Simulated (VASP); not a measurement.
Computed with LDA (Ceperley-Alder, Perdew-Zunger), VASP's LDA PAW potentials (set 64) (plane waves; VASP 6.6.1).

A VASP calculation is set up with these files.

**KPOINTS**
```
Automatic
0
Gamma
6 6 6
0 0 0
```

**INCAR**
```
PSTRESS  =  300
IBRION  =  2   ! conjugate gradients
LMAXMIX  =  4   ! l cut-off of mixed one-centre charges
ISMEAR  =  0
ENCUT  =  620
NELM  =  100
LWAVE  =  .FALSE.
SIGMA  =  0.05   ! width (eV)
EDIFFG  =  -0.02   ! ionic stop
SYSTEM  =  BaZrO3
PREC  =  Accurate
ISIF  =  3
LASPH  =  .TRUE.   ! aspherical one-centre terms
LREAL  =  .FALSE.   ! projection in real space or not
ALGO  =  Normal   ! blocked Davidson
EDIFF  =  1E-6   ! SCF stop (eV)
LCHARG  =  .FALSE.
NSW  =  40
```

File POSCAR:
```
BaZrO3
1.0
  3.9827242113   0.0000000000   0.0000000000
  0.0000000000   3.9827242113   0.0000000000
  0.0000000000   0.0000000000   3.9827242113
Ba Zr O
1 1 3
Cart
  0.0000000000   0.0000000000   0.0000000000
  1.9913621056   1.9913621056   1.9913621056
  1.9913621056   0.0000000000   1.9913621056
  0.0000000000   1.9913621056   1.9913621056
  1.9913621056   1.9913621056   0.0000000000
```

POTCAR, in this order: Ba_sv Zr_sv O (LDA.64 set). Program: vasp_std.

The run wrote:

OSZICAR:
```
       N       E                     dE             d eps       ncg     rms          rms(c)
DAV:   1     0.363214496241E+03    0.36321E+03   -0.25247E+04   960   0.192E+03
DAV:   2    -0.301023998643E+02   -0.39332E+03   -0.38686E+03  1200   0.431E+02
DAV:   3    -0.517592329305E+02   -0.21657E+02   -0.21635E+02  1616   0.100E+02
DAV:   4    -0.521710882924E+02   -0.41186E+00   -0.41178E+00  1296   0.116E+01
DAV:   5    -0.521776474542E+02   -0.65592E-02   -0.65589E-02  1440   0.117E+00    0.429E+01
DAV:   6    -0.450839633850E+02    0.70937E+01   -0.41798E+01  1168   0.465E+01    0.203E+01
DAV:   7    -0.450471308133E+02    0.36833E-01   -0.27947E+00  1360   0.107E+01    0.111E+01
DAV:   8    -0.450103250065E+02    0.36806E-01   -0.18726E-01  1176   0.370E+00    0.670E-01
DAV:   9    -0.450062650280E+02    0.40600E-02   -0.52459E-02  1208   0.131E+00    0.376E-01
DAV:  10    -0.450062175316E+02    0.47496E-04   -0.97844E-03  1336   0.904E-01    0.175E-01
DAV:  11    -0.450060677491E+02    0.14978E-03   -0.12000E-03  1224   0.318E-01    0.266E-02
DAV:  12    -0.450060626932E+02    0.50559E-05   -0.56738E-05  1360   0.574E-02    0.139E-02
DAV:  13    -0.450060629095E+02   -0.21624E-06   -0.26414E-06  1080   0.120E-02
   1 F= -.33176972E+02 E0= -.33176972E+02  d E =-.331770E+02
```

OUTCAR:
```
------------------------ aborting loop because EDIFF is reached ----------------------------------------
  FORCE on cell =-STRESS in cart. coord.  units (eV):
  Direction    XX          YY          ZZ          XY          YZ          ZX
  --------------------------------------------------------------------------------------
  Total       11.8237115     11.8237115     11.8237115     -0.0000000     -0.0000000      0.0000000
  in kB      299.8635679    299.8635679    299.8635679     -0.0000000     -0.0000000      0.0000000
  external PRESSURE =      -0.1364321 kB  Pullay stress =     300.0000000 kB
  volume of cell :       63.17
      direct lattice vectors                 reciprocal lattice vectors
     3.982724211  0.000000000  0.000000000     0.251084420  0.000000000  0.000000000
     0.000000000  3.982724211  0.000000000     0.000000000  0.251084420  0.000000000
     0.000000000  0.000000000  3.982724211     0.000000000  0.000000000  0.251084420
 POSITION                                       TOTAL-FORCE (eV/Angst)
 -----------------------------------------------------------------------------------
      0.00000      0.00000      0.00000         0.000000      0.000000      0.000000
      1.99136      1.99136      1.99136         0.000000      0.000000      0.000000
      1.99136      0.00000      1.99136         0.000000      0.000000      0.000000
      0.00000      1.99136      1.99136         0.000000      0.000000      0.000000
      1.99136      1.99136      0.00000         0.000000      0.000000      0.000000
 -----------------------------------------------------------------------------------
    total drift:                                0.000000     -0.000000     -0.000000
  FREE ENERGIE OF THE ION-ELECTRON SYSTEM (eV)
  ---------------------------------------------------
  free  energy   TOTEN  =       -45.0060629095 eV

  energy  without entropy=      -45.0060629095  energy(sigma->0) =      -45.00606291
  enthalpy is  TOTEN    =       -33.1769718523 eV   P V=       11.8290910571

 reached required accuracy - stopping structural energy minimisation
```
(Selected blocks of OUTCAR.)

### OUTCAR
```
 val. band max:        4.7196904025   @ k =   0.0000   0.0000   0.0000

 cond. band min:       8.0082994811   @ k =   0.0000   0.0000   0.0000


 Fermi energy:         5.0469342607

 k-point     1 :       0.0000    0.0000    0.0000
  band No.  band energies     occupation
      1     -41.0732      2.00000
      2     -20.0852      2.00000
      3     -19.6723      2.00000
      4     -19.6723      2.00000
      5     -19.6723      2.00000
      6     -11.5992      2.00000
      7     -11.5053      2.00000
      8     -11.5053      2.00000
      9      -5.2820      2.00000
     10      -5.2820      2.00000
     11      -5.2820      2.00000
     12       3.4091      2.00000
     13       3.4091      2.00000
     14       3.4091      2.00000
     15       3.5365      2.00000
     16       3.5365      2.00000
     17       3.5365      2.00000
     18       4.7197      2.00000
     19       4.7197      2.00000
     20       4.7197      2.00000
     21       8.0083      0.00000
     22       8.0083      0.00000
     23       8.0083      0.00000
     24       9.3396      0.00000

 k-point     2 :       0.1667    0.0000    0.0000
  band No.  band energies     occupation
      1     -41.0711      2.00000
      2     -20.1876      2.00000
      3     -19.6681      2.00000
      4     -19.6681      2.00000
      5     -19.6644      2.00000
      6     -11.7058      2.00000
      7     -11.4945      2.00000
      8     -11.1233      2.00000
      9      -5.2566      2.00000
     10      -5.2566      2.00000
     11      -5.1674      2.00000
     12       3.0487      2.00000
     13       3.0976      2.00000
     14       3.0976      2.00000
     15       3.1358      2.00000
     16       3.3467      2.00000
     17       3.3467      2.00000
     18       3.8296      2.00000
     19       4.6574      2.00000
     20       4.6574      2.00000
     21       8.1369      0.00000
     22       8.7920      0.00000
     23       8.7920      0.00000
     24       9.8950      0.00000
...
```

Unless said otherwise, spin-orbit coupling is left out, though it shifts the bands of the heavy elements here.

The compound is BaZrO3 in the cubic perovskite structure. It was relaxed first under an external pressure of 30 GPa. Symmetry kept it cubic, with no octahedral tilts, though real BaZrO3 turns tetragonal by tilting its octahedra at such pressures.
